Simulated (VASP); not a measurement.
# CuNi4P2Pd9 in VASP: further runs, part 2 of 2

VASP 6.6.1.

## Step 4: Single point, PBE

File INCAR:

```
PREC = Accurate
ENCUT = 400
EDIFF = 1E-6
ISMEAR = -1
SIGMA = 0.1491
LREAL = Auto
LASPH = True
NELM = 120
ALGO = Normal
ISIF = 2
LWAVE = False
LCHARG = False
GGA = PE
NBANDS = 90
ISYM = -1
GGA_COMPAT = False
```

File KPOINTS:

```
explicit points
1
Reciprocal
  0.25000000   0.25000000   0.25000000 1
```

File POSCAR:

```
CuNi4P2Pd9
1.0
    6.1000500000      0.1012340000      0.0604580000
    0.1012340000      6.3978840000      0.1773740000
    0.0604580000      0.1773740000      5.9702840000
Pd Ni P Cu
9 4 2 1
Direct
    0.5842790954      0.1529474056      0.5515370393
    0.6507290676      0.5194416924      0.1973930840
    0.3058133488      0.3370908984      0.3507099454
    0.7289043705      0.8595700459      0.9057226628
    0.3862556330      0.8847202466      0.2375956299
    0.3641589533      0.2068733868      0.9247172694
    0.6327845323      0.5363841783      0.6540639449
    0.9844387209      0.4521892596      0.8532642980
    0.1076611523      0.0200251282      0.5998770050
    0.6670413025      0.1548000199      0.1697157988
    0.0345796376      0.0365033240      0.0554947878
    0.1847985861      0.6428794656      0.5181303510
    0.9552064983      0.3646964319      0.3839015800
    0.4171588744      0.8315052526      0.6942572575
    0.0000110014      0.6374476113      0.1448860226
    0.8130788500      0.8705881452      0.3789778137
```

Potentials or basis: VASP PAW PBE potentials, release 64 (Pd, Ni, P, Cu).

Command:

```console
cat potpaw_PBE.64/Pd/POTCAR potpaw_PBE.64/Ni/POTCAR potpaw_PBE.64/P/POTCAR potpaw_PBE.64/Cu/POTCAR > POTCAR
mpirun -np 1 vasp_std > vasp.out
```

OUTCAR:

```text
PREC = Accurate
   ENCUT = 400
   EDIFF = 1E-6
   ISMEAR = -1
   LREAL = Auto
   LASPH = True
   NELM = 120
   ISIF = 2
   GGA = PE
   ISYM = -1

 ion  position               nearest neighbor table
   1  0.584  0.153  0.552-  10 2.33   3 2.35  14 2.43  16 2.50   7 2.59   6 2.61  13 2.81   4 2.88
                             5 2.92   9 3.06   2 3.10   9 3.29
   2  0.651  0.519  0.197-  15 2.29  13 2.35  10 2.35   3 2.57   7 2.74   4 2.76  16 2.77   5 2.82
                             8 2.90   1 3.10   6 3.23   7 3.24
[... 263 lines left out ...]
  Total       21.2667322     10.7564493      7.7209953     -3.3493361      0.1489800      0.9204172
  in kB      146.4057700     74.0502221     53.1533594    -23.0577093      1.0256172      6.3363940
  external PRESSURE =      91.2031172 kB  Pullay stress =       0.0000000 kB

 VOLUME and BASIS-vectors are now :
 -----------------------------------------------------------------------------
  energy-cutoff  :      400.00
  volume of cell :      232.73
      direct lattice vectors                 reciprocal lattice vectors
     6.100050000  0.101234000  0.060458000     0.163991124 -0.002550900 -0.001584868
     0.101234000  6.397884000  0.177374000    -0.002550900  0.156470203 -0.004622816
     0.060458000  0.177374000  5.970284000    -0.001584868 -0.004622816  0.167649610

 POSITION                                       TOTAL-FORCE (eV/Angst)
 -----------------------------------------------------------------------------------
      3.61296      1.13552      3.35529         1.984482     -2.042136      2.574028
      4.03400      3.42422      1.30997        -1.213802      1.748083     -1.242597
      1.92081      2.24983      2.17212         1.095990     -0.290750     -2.136809
      4.58813      5.73387      5.60395        -0.054672     -0.143634     -0.426764
      2.46011      5.74158      1.59879        -0.313381     -0.535902      0.639037
      2.29824      1.52444      5.57954        -0.243684      0.854663     -0.943185
[... 8 lines left out ...]
      0.07336      4.10402      0.97808         0.847110      1.602047      0.703415
      5.07087      5.71945      2.46618         0.221324     -1.364348      0.308275
 -----------------------------------------------------------------------------------
    total drift:                               -0.003241      0.000420      0.001227

  FREE ENERGIE OF THE ION-ELECTRON SYSTEM (eV)
  ---------------------------------------------------
  free  energy   TOTEN  =       -81.3839965967 eV

  energy  without entropy=      -80.0640961854  energy(sigma->0) =      -80.72404639
```

OSZICAR:

```text
N       E                     dE             d eps       ncg     rms          rms(c)
DAV:   1     0.129656155721E+04    0.12966E+04   -0.56458E+04   180   0.158E+03
DAV:   2     0.721836387090E+02   -0.12244E+04   -0.11524E+04   188   0.418E+02
DAV:   3    -0.775504831055E+02   -0.14973E+03   -0.13250E+03   190   0.156E+02
[... 17 lines left out ...]
DAV:  21    -0.813840028516E+02    0.27325E-04   -0.24205E-04   280   0.169E-01    0.476E-02
DAV:  22    -0.813840013044E+02    0.15472E-05   -0.60173E-05   280   0.848E-02    0.289E-02
DAV:  23    -0.813839973154E+02    0.39890E-05   -0.93101E-06   176   0.378E-02    0.152E-02
DAV:  24    -0.813839961770E+02    0.11384E-05   -0.33386E-06    96   0.232E-02    0.783E-03
DAV:  25    -0.813839965967E+02   -0.41968E-06   -0.33516E-06    96   0.253E-02
   1 F= -.81383997E+02 E0= -.80724046E+02  d E =-.131990E+01
```

stdout:

```text
POSCAR found type information on POSCAR PdNiP Cu
 POSCAR found :  4 types and      16 ions
 scaLAPACK will be used
 LDA part: xc-table for (Slater+PW92), standard interpolation
 POSCAR, INCAR and KPOINTS ok, starting setup
 FFT: planning ... GRIDC
 FFT: planning ... GRID_SOFT
 FFT: planning ... GRID
 WAVECAR not read
 entering main loop
```

Wall time 84 s (1 thread of Intel Xeon 6975P-C (Granite Rapids), shared host); peak memory 0.25 GiB.

What came out:

| Property | Result |
| --- | --- |
| Free energy | -81.3840 eV |
| Pressure | 9.1 GPa |
| Largest force | 3.839 eV/Å |
| Band gap on the k mesh | zero (an odd number of electrons rules out a gap without spin polarisation) |

Forces in eV/Å, atoms in the order of the input:
```
Pd   1.984 -2.042  2.574
Pd  -1.214  1.748 -1.243
Pd   1.096 -0.291 -2.137
Pd  -0.055 -0.144 -0.427
Pd  -0.313 -0.536  0.639
Pd  -0.244  0.855 -0.943
Pd  -1.244  0.356 -0.284
Pd   1.233 -1.440 -0.363
Pd  -0.320  1.044  1.181
Ni   1.227  0.090 -1.796
Ni  -0.033 -0.005  0.506
Ni  -0.691  0.394  0.486
Ni  -2.825 -0.688  1.241
P    0.330  0.420 -0.447
P    0.847  1.602  0.703
Cu   0.221 -1.364  0.308
```

Caveat: the atoms stand as in a frame of molecular dynamics. Spin polarisation is off, so any magnetic state and its effect on volume and gap are missing.

## Step 5: Overview

| cell | smearing | gap on the mesh (eV) | pressure (GPa) | largest force (eV/Å) |
| --- | --- | --- | --- | --- |
| as given, atomic positions A | fermi-dirac 0.2068 eV | none | 10.5 | 3.63 |
| as given, atomic positions B | fermi-dirac 0.1491 eV | none | 8.1 | 3.01 |
| as given, atomic positions C | fermi-dirac 0.1491 eV | none | 9.1 | 3.84 |

Alike in all rows: task single point; level PBE; potentials or basis VASP PAW PBE potentials, release 64 (Pd, Ni, P, Cu); no spin polarisation; k mesh 1 × 1 × 1, shifted; cutoff (eV) 400.

Caveats: the atoms stand as in a frame of molecular dynamics.

Total energies depend on the potentials used, so only differences within one code and one set of settings carry meaning.
